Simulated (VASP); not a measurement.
Wanted: the native input for a VASP 6.6.1 run.

```yaml
Task: single point
Functional: PBE
Potentials_or_basis: VASP PAW PBE potentials, release 64 (F, Sn_d, Br)
Cutoff: 520 eV
k_mesh: 1 × 1 × 1
Occupations: gaussian, width 0.01 eV
Spin: no spin polarisation
Further_INCAR_settings: ALGO = Fast; EDIFF = 1e-07; NBANDS = 21
```

The structure of FSnBr lies in POSCAR:

```
SnBrF
1.0
   12.0000000000      0.0000000000      0.0000000000
    0.0000000000     11.0000000000      0.0000000000
    0.0000000000      0.0000000000     11.0000000000
F Sn Br
1 1 1
Direct
    0.3908450000      0.5869130000      0.4527620000
    0.4193910000      0.4167780000      0.4509310000
    0.6039800000      0.4151860000      0.5589420000
```

The cell isn't the ideal one: atoms moved at random, drawn with an rms of 0.05 Å.

These files were run (other wordings do the same):

INCAR

```
SYSTEM = SnBrF
PREC = Accurate ; ENCUT = 520
EDIFF = 1E-7 ; ISMEAR = 0
SIGMA = 0.01 ; LREAL = .False.
LASPH = .True. ; NELM = 80
ALGO = Fast ; ISIF = 2
LWAVE = .False. ; LCHARG = .False.
GGA = PE ; NBANDS = 21
```

KPOINTS

```
Automatic mesh
0
Gamma
  1 1 1
  0 0 0
```

Potentials or basis: VASP PAW PBE potentials, release 64 (F, Sn_d, Br).

Launch:

```sh
$ cat potpaw_PBE.64/F/POTCAR potpaw_PBE.64/Sn_d/POTCAR potpaw_PBE.64/Br/POTCAR > POTCAR
$ mpirun -np 1 vasp_gam > vasp.out
```

It gave:

```yaml
Largest_force: 1.653 eV/Å
Gap_between_the_frontier_levels: 3.25 eV
```

Caveat: spin-orbit coupling is left out, which moves the levels of the heavy elements.

Run time: 83 s on 1 thread of Intel(R) Xeon(R) 6975P-C (Granite Rapids), on a shared host, peak memory 1.1 GiB.
